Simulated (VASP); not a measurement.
# MgCdS2 (Cm) in VASP: settings compared

Aim: see how the results for MgCdS2 move with the level of theory and the settings. Levels: r2SCAN, PBE. Tasks: single point.

All numbers are computed with VASP 6.6.1; they aren't measurements. Logs are shortened: lines on timing, memory, paths and dates and some standing lists are left out, and cuts for length are marked.

**1. The cell of the first run**

The structure is monoclinic, space group Cm (No. 8). The conventional cell has a = 7.090 Å, b = 3.956 Å, c = 6.626 Å, α = 90.00°, β = 90.00°, γ = 90.00°. Mg (site symmetry m) has 4 S at 2.43 to 2.45 Å as nearest neighbours. Cd (site symmetry m) has 4 S at 2.50 to 2.52 Å as nearest neighbours. S (site symmetry m) has 1 Mg at 2.43 Å and 3 Cd at 2.50 to 2.51 Å as nearest neighbours. S (site symmetry m) has 3 Mg at 2.44 to 2.45 Å and 1 Cd at 2.52 Å as nearest neighbours.

The cell was built by a generator and needn't be a form met in nature.

**2. Single point, r2SCAN (uniaxial_x strain -3.4%)**

Input file POSCAR:

```
MgCdS2
1.0
    3.9562297290      0.0000000000      0.0000000000
   -1.9781148645      3.5449513177      0.0000000000
    0.0000000000      0.0000000000      6.6261137096
Mg Cd S
1 1 2
Direct
    0.3332759540      0.6665519079     -0.0029804440
    0.6662542133      0.3325084267      0.5044950711
    0.3385021594      0.6770043188      0.3635711595
    0.6619676733      0.3239353466      0.8849142133
```

Input file INCAR.step1:

```
  PREC = Accurate
  ENCUT = 520
  ISMEAR = 0
  SIGMA = 0.01
  LREAL = F
  LASPH = T
  NELM = 100
  NBANDS = 21
  GGA = PE
  ALGO = Normal
  EDIFF = 1E-4
  LWAVE = T
  LCHARG = F
```

Input file INCAR.step2:

```
  PREC = Accurate
  ENCUT = 520
  EDIFF = 1E-6
  ISMEAR = 0
  SIGMA = 0.01
  LREAL = F
  LASPH = T
  NELM = 100
  ALGO = Normal
  ISIF = 2
  LWAVE = F
  LCHARG = T
  METAGGA = R2SCAN
  LMIXTAU = T
  LELF = T
  LVHAR = T
  NBANDS = 21
  ISTART = 1
```

Input file KPOINTS:

```
Automatic mesh
0
Gamma
  12 12 4
```

Potentials or basis: VASP PAW PBE potentials, release 64 (Mg, Cd, S).

The run is started by

```sh
$ cat potpaw_PBE.64/Mg/POTCAR potpaw_PBE.64/Cd/POTCAR potpaw_PBE.64/S/POTCAR > POTCAR
$ cp INCAR.step1 INCAR
$ mpirun -np 1 vasp_std > vasp.out
$ cp INCAR.step2 INCAR
$ mpirun -np 1 vasp_std > vasp.out
```

OUTCAR:

```text
PREC = Accurate
   ENCUT = 520
   EDIFF = 1E-6
   ISMEAR = 0
   LREAL = F
   LASPH = T
   NELM = 100
   ISIF = 2
   METAGGA = R2SCAN
   ISTART = 1

 ion  position               nearest neighbor table
   1  0.333  0.667  0.997-   3 2.43   4 2.44   4 2.44   4 2.45
   2  0.666  0.333  0.504-   3 2.50   3 2.51   3 2.51   4 2.52
   3  0.339  0.677  0.364-   1 2.43   2 2.50   2 2.51   2 2.51
   4  0.662  0.324  0.885-   1 2.44   1 2.44   1 2.45   2 2.52

  LATTYP: Found a base centered orthorhombic cell.
 ALAT       =     3.9562297290
 B/A-ratio  =     1.7920856778
 C/A-ratio  =     1.6748556488

  Lattice vectors:

 A1 = (   1.9781148645,  -3.5449513177,   0.0000000000)
 A2 = (   1.9781148645,   3.5449513177,   0.0000000000)
 A3 = (   0.0000000000,   0.0000000000,   6.6261137096)

Analysis of symmetry for initial positions (statically):
=====================================================================
 Subroutine PRICEL returns:
 Original cell was already a primitive cell.

 Routine SETGRP: Setting up the symmetry group for a
 base centered orthorhombic supercell.

 Subroutine GETGRP returns: Found  2 space group operations
 (whereof  2 operations were pure point group operations)
 out of a pool of  8 trial point group operations.

The static configuration has the point symmetry C_1h.

Analysis of symmetry for dynamics (positions and initial velocities):
=====================================================================
 Subroutine PRICEL returns:
 Original cell was already a primitive cell.

 Routine SETGRP: Setting up the symmetry group for a
 base centered orthorhombic supercell.

 Subroutine GETGRP returns: Found  2 space group operations
 (whereof  2 operations were pure point group operations)
 out of a pool of  8 trial point group operations.

The dynamic configuration has the point symmetry C_1h.

 Subroutine INISYM returns: Found  2 space group operations
 (whereof  2 operations are pure point group operations),
 and found     1 'primitive' translations

----------------------------------------------------------------------------------------

                                     Primitive cell

  volume of cell :      92.9289

  direct lattice vectors                    reciprocal lattice vectors
     3.956229729  0.000000000  0.000000000     0.252765908  0.141045660  0.000000000
    -1.978114864  3.544951318  0.000000000     0.000000000  0.282091321  0.000000000
     0.000000000  0.000000000  6.626113710     0.000000000  0.000000000  0.150918026

  length of vectors
     3.956229729  4.059509609  6.626113710     0.289455493  0.282091321  0.150918026

  position of ions in fractional coordinates (direct lattice)
     0.333275954  0.666551908  0.997019556
     0.666254213  0.332508427  0.504495071
     0.338502159  0.677004319  0.363571159
     0.661967673  0.323935347  0.884914213

  ion indices of the primitive-cell ions
   primitive index   ion index
                 1           1
                 2           2
                 3           3
                 4           4

----------------------------------------------------------------------------------------

 KPOINTS: Automatic mesh

Automatic generation of k-mesh.
 Grid dimensions read from file:
 generate k-points for:   12   12    4

 Generating k-lattice:

  Cartesian coordinates                     Fractional coordinates (reciprocal lattice)
     0.021063826  0.011753805  0.000000000     0.083333333  0.000000000  0.000000000
     0.000000000  0.023507610  0.000000000     0.000000000  0.083333333  0.000000000
     0.000000000  0.000000000  0.037729506     0.000000000  0.000000000  0.250000000

  Length of vectors
     0.024121291  0.023507610  0.037729506

  Shift w.r.t. Gamma in fractional coordinates (k-lattice)
     0.000000000  0.000000000  0.000000000

 Subroutine IBZKPT returns following result:
 ===========================================

 Found    164 irreducible k-points:

 Following reciprocal coordinates:
            Coordinates               Weight
  0.000000  0.000000  0.000000      1.000000
  0.083333  0.000000  0.000000      4.000000
  0.166667  0.000000  0.000000      4.000000
  0.250000 -0.000000  0.000000      4.000000
  0.333333 -0.000000  0.000000      4.000000
  0.416667 -0.000000  0.000000      4.000000
[... 16 lines left out ...]
  0.333333  0.166667  0.000000      4.000000
  0.416667  0.166667  0.000000      4.000000
 [... further k-points ...]
   k-points           NKPTS =    164   k-points in BZ     NKDIM =    164   number of bands    NBANDS=     21
   number of dos      NEDOS =    301   number of ions     NIONS =      4
   total plane-waves  NPLWV =  45000
   dimension x,y,z NGX =    30 NGY =   30 NGZ =   50
   dimension x,y,z NGXF=    60 NGYF=   60 NGZF=  100
   ions per type =               1   1   2
   NGX,Y,Z   is equivalent  to a cutoff of  12.61, 12.29, 12.54 a.u.
   NGXF,Y,Z  is equivalent  to a cutoff of  25.21, 24.57, 25.09 a.u.
 SYSTEM =  unknown system
   PREC   = accura    normal or accurate (medium, high low for compatibility)
   ISTART =      1    job   : 0-new  1-cont  2-samecut
   ICHARG =      0    charge: 1-file 2-atom 10-const
   ISPIN  =      1    spin polarized calculation?
   LNONCOLLINEAR =      F non collinear calculations
   LSORBIT =      F    spin-orbit coupling
   LASPH  =      T    aspherical Exc in radial PAW
   ENCUT  =  520.0 eV  38.22 Ry    6.18 a.u.   7.36  7.55 12.32*2*pi/ulx,y,z
   NELM   =    100;   NELMIN=  2; NELMDL=  0     # of ELM steps
   EDIFF  = 0.1E-05   stopping-criterion for ELM
   LREAL  =      F    real-space projection
   EDIFFG = 0.1E-04   stopping-criterion for IOM
   NSW    =      0    number of steps for IOM
   IBRION =     -1    ionic relax: 0-MD 1-quasi-New 2-CG
   NFREE  =      0    steps in history (QN), initial steepest desc. (CG)
   ISIF   =      2    stress and relaxation
   ISYM   =      2    0-nonsym 1-usesym 2-fastsym
   POTIM  = 0.5000    time-step for ionic-motion
   TEBEG  =    0.0;   TEEND  =   0.0 temperature during run
   PSTRESS=    0.0 pullay stress
   NELECT =      26.0000    total number of electrons
   NUPDOWN=      -1.0000    fix difference up-down
   EMIN   =  10.00;   EMAX   =-10.00  energy-range for DOS
   EFERMI =   0.00;   METHOD = LEGACY
   ISMEAR =     0;   SIGMA  =   0.01  broadening in eV -4-tet -1-fermi 0-gaus
   EFERMI_NEDOS =   21; number of points for ismear=-14 and -15
   IALGO  =     38    algorithm
   IMIX   =      4    mixing-type and parameters
     AMIX     =   0.40;   BMIX     =  1.00
     AMIX_MAG =   1.60;   BMIX_MAG =  1.00
  volume/ion in A,a.u.               =      23.23       156.78
  Fermi-wavevector in a.u.,A,eV,Ry     =   1.070736  2.023398 15.598746  1.146476
  Thomas-Fermi vector in A             =   2.206455
   LORBIT       =      0    0 simple, 1 ext, 2 COOP (PROOUT), +10 PAW based schemes
   METAGGA = R2SCAN    functional components
   LHFCALC =     F    Hartree Fock is set to
   AEXX    =    0.0000 exact exchange contribution
   IVDW    =     0    specifies the selected vdW correction
   LEPSILON=     F    determine dielectric tensor
   LRPA    =     F    only Hartree local field effects (RPA)
 non-spin polarized calculation
 Gauss-broadening in eV      SIGMA  =   0.01
  energy-cutoff  :      520.00
  volume of cell :       92.93
 maximum number of plane-waves:      2530
 NGX is ok and might be reduce to    30
   NGX = 15   NGY = 15   NGZ = 25

 number of electron      25.9999996 magnetization

 Free energy of the ion-electron system (eV)
  ---------------------------------------------------
  ext. energy  EPLUGINS =         0.00000000
  ---------------------------------------------------
  free energy    TOTEN  =       -45.10557469 eV

  energy without entropy =      -45.10557469  energy(sigma->0) =      -45.10557469

 E-fermi :   1.5175     XC(G=0):  -9.3713

 val. band max:        1.4143750287   @ k =   0.0000   0.0000   0.0000
 cond. band min:       3.8947804738   @ k =   0.0000   0.0000   0.0000
 fundamental gap:      2.4804054451
 Fermi energy:         1.5175465150

 k-point     1 :       0.0000    0.0000    0.0000
  band No.  band energies     occupation
      1     -11.3570      2.00000
      2     -10.7562      2.00000
      3      -6.4147      2.00000
      4      -6.3843      2.00000
      5      -6.0393      2.00000
      6      -5.9578      2.00000
[... 13 lines left out ...]
     20       9.8983      0.00000
     21      10.3207      0.00000

 k-point     2 :       0.0833    0.0000    0.0000
  band No.  band energies     occupation
      1     -11.3249      2.00000
      2     -10.7396      2.00000
      3      -6.4002      2.00000
      4      -6.3692      2.00000
      5      -6.0374      2.00000
      6      -5.9566      2.00000
[... 13 lines left out ...]
     20       9.8689      0.00000
     21      10.1723      0.00000

 k-point     3 :       0.1667    0.0000    0.0000
  band No.  band energies     occupation
      1     -11.2348      2.00000
      2     -10.6945      2.00000
      3      -6.3606      2.00000
      4      -6.3235      2.00000
      5      -6.0386      2.00000
      6      -5.9521      2.00000
[... 13 lines left out ...]
     20       9.9030      0.00000
     21      10.1690      0.00000
[... 457 lines left out ...]
 k-point    23 :       0.3333    0.1667    0.0000
  band No.  band energies     occupation
      1     -10.8264      2.00000
      2     -10.5355      2.00000
      3      -6.2550      2.00000
      4      -6.1183      2.00000
      5      -5.9825      2.00000
      6      -5.9144      2.00000
[... 13 lines left out ...]
     20      10.7455      0.00000
     21      11.6562      0.00000

 k-point    24 :       0.4167    0.1667    0.0000
  band No.  band energies     occupation
      1     -10.7861      2.00000
      2     -10.5201      2.00000
      3      -6.2503      2.00000
      4      -6.1225      2.00000
      5      -5.9551      2.00000
      6      -5.9156      2.00000
[... 13 lines left out ...]
     20      10.7620      0.00000
     21      12.0304      0.00000

 [... further k-points ...]

------------------------ aborting loop because EDIFF is reached ----------------------------------------

  FORCE on cell =-STRESS in cart. coord.  units (eV):
  Direction    XX          YY          ZZ          XY          YZ          ZX
  --------------------------------------------------------------------------------------
  -------------------------------------------------------------------------------------
  Total        1.7803435      1.0744136      0.9438764      0.0000000      0.0016979      0.0000000
  in kB       30.6947225     18.5238571     16.2732783      0.0000000      0.0292731      0.0000000
  external PRESSURE =      21.8306193 kB  Pullay stress =       0.0000000 kB

 VOLUME and BASIS-vectors are now :
 -----------------------------------------------------------------------------
  energy-cutoff  :      520.00
  volume of cell :       92.93
      direct lattice vectors                 reciprocal lattice vectors
     3.956229729  0.000000000  0.000000000     0.252765908  0.141045660  0.000000000
    -1.978114864  3.544951318  0.000000000     0.000000000  0.282091321  0.000000000
     0.000000000  0.000000000  6.626113710     0.000000000  0.000000000  0.150918026

 POSITION                                       TOTAL-FORCE (eV/Angst)
 -----------------------------------------------------------------------------------
      0.00000      2.36289      6.60636         0.000000     -0.001278      0.007080
      1.97811      1.17873      3.34284        -0.000000     -0.000540      0.002753
      0.00000      2.39995      2.40906        -0.000000      0.001352     -0.056479
      1.97811      1.14834      5.86354         0.000000      0.000466      0.046646
 -----------------------------------------------------------------------------------
    total drift:                                0.000003      0.000371      0.006188

  FREE ENERGIE OF THE ION-ELECTRON SYSTEM (eV)
  ---------------------------------------------------
  free  energy   TOTEN  =       -45.1055746911 eV

  energy  without entropy=      -45.1055746911  energy(sigma->0) =      -45.10557469
```

Run time: 7.8 min. Hardware: 1 thread of Intel Xeon 6975P-C (Granite Rapids), shared host; peak memory 0.46 GiB.

What came out:

```yaml
Free_energy: -45.1056 eV
Pressure: 2.2 GPa
Largest_force: 0.056 eV/Å
Band_gap_on_the_k_mesh: 2.48 eV, direct
```

Forces in eV/Å, atoms in the order of the input:
```
Mg   0.000 -0.001  0.007
Cd   0.000 -0.001  0.003
S    0.000  0.001 -0.056
S    0.000  0.000  0.047
```

Stress tensor (GPa, compression positive):
```
3.07 0.00 0.00
0.00 1.85 0.00
0.00 0.00 1.63
```

Caveat: the PAW data sets were made with another functional, which shifts forces and pressure a little.

**3. Single point, r2SCAN (biaxial_xy strain +3.6%)**

Input file POSCAR:

```
MgCdS2
1.0
    4.2403087184      0.0000000000      0.0000000000
   -2.1201543592      3.6722150700      0.0000000000
    0.0000000000      0.0000000000      6.6261137096
Mg Cd S
1 1 2
Direct
    0.3333333333      0.6666666667     -0.0064099484
    0.6666666667      0.3333333333      0.4971636491
    0.3333333333      0.6666666667      0.3705823087
    0.6666666667      0.3333333333      0.8886639905
```

Input file INCAR.step1:

```
PREC = Accurate
ENCUT = 520
ISMEAR = 0
SIGMA = 0.01
LREAL = F
LASPH = T
NELM = 100
NBANDS = 21
GGA = PE
ALGO = Normal
EDIFF = 1E-4
LWAVE = T
LCHARG = F
```

Input file INCAR.step2:

```
PREC = Accurate
ENCUT = 520
EDIFF = 1E-6
ISMEAR = 0
SIGMA = 0.01
LREAL = F
LASPH = T
NELM = 100
ALGO = Normal
ISIF = 2
LWAVE = F
LCHARG = T
METAGGA = R2SCAN
LMIXTAU = T
LELF = T
LVHAR = T
NBANDS = 21
ISTART = 1
```

KPOINTS is that of step 2.

Potentials or basis: VASP PAW PBE potentials, release 64 (Mg, Cd, S).

The run is started by

```sh
$ cat potpaw_PBE.64/Mg/POTCAR potpaw_PBE.64/Cd/POTCAR potpaw_PBE.64/S/POTCAR > POTCAR
$ cp INCAR.step1 INCAR
$ mpirun -np 1 vasp_std > vasp.out
$ cp INCAR.step2 INCAR
$ mpirun -np 1 vasp_std > vasp.out
```

It took 2.8 min on 1 thread of Intel Xeon 6975P-C (Granite Rapids), shared host; peak memory 0.34 GiB.

Results (log left out):

- Free energy: -45.0378 eV
- Pressure: -3.7 GPa
- Largest force: 0.046 eV/Å
- Band gap on the k mesh: 2.30 eV, direct

Forces in eV/Å, atoms in the order of the input:
```
Mg   0.000  0.000  0.007
Cd   0.000  0.000  0.000
S    0.000  0.000 -0.046
S    0.000  0.000  0.039
```

Stress tensor (GPa, compression positive):
```
-4.25  0.00  0.00
 0.00 -4.25  0.00
 0.00  0.00 -2.48
```

Levels at points of the mesh, in eV from the valence-band top:
```csv
k point,band 11,band 12,band 13,band 14,band 15,band 16
"(0.00, 0.00, 0.00)",-0.03,0.00,0.00,2.30,4.07,7.27
"(0.50, 0.00, 0.00)",-1.56,-1.06,-0.59,4.35,5.01,5.71
"(0.00, 0.00, 0.50)",-0.79,-0.12,-0.12,3.54,4.48,6.85
"(0.50, 0.00, 0.50)",-1.15,-0.97,-0.72,4.10,4.74,5.80
```

Caveat: the PAW data sets were made with another functional, which shifts forces and pressure a little. A k mesh can miss the band edges.

[end of part 1 of 2]
